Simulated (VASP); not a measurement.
A cell of ZrN (rock salt) near equilibrium:

```xyz
2
Lattice="0.0000 2.2978 2.2978 2.2978 0.0000 2.2978 2.2978 2.2978 0.0000" Properties=species:S:1:pos:R:3 pbc="T T T"
Zr     0.0000     0.0000     0.0000
N      2.2978     2.2978     2.2978
```

All values below come from PBE GGA, VASP's PBE PAW potentials (set 64) (plane waves; VASP).

| run | ΔE (meV/atom) | σxx | σyy | σzz | largest shear component, with its sign (GPa) |
|---|---|---|---|---|---|
| as it is | 0.0 | -0.09 | -0.09 | -0.09 | 0.00 |
| after one change | 17.7 | -10.21 | -10.21 | -10.21 | 0.00 |
Stress is in GPa, positive when the cell is compressed.

### Question
Which change was made?
A) isotropic strain of +1.0 %
B) isotropic strain of +3.0 %
C) isotropic strain of +1.5 %
D) biaxial strain of +1.5 % in the yz plane

### Answer
C, isotropic strain of +1.5 %

The compound is ZrN in the rock salt structure. The electron count is odd and the run is not spin-polarised, which forces a metal.
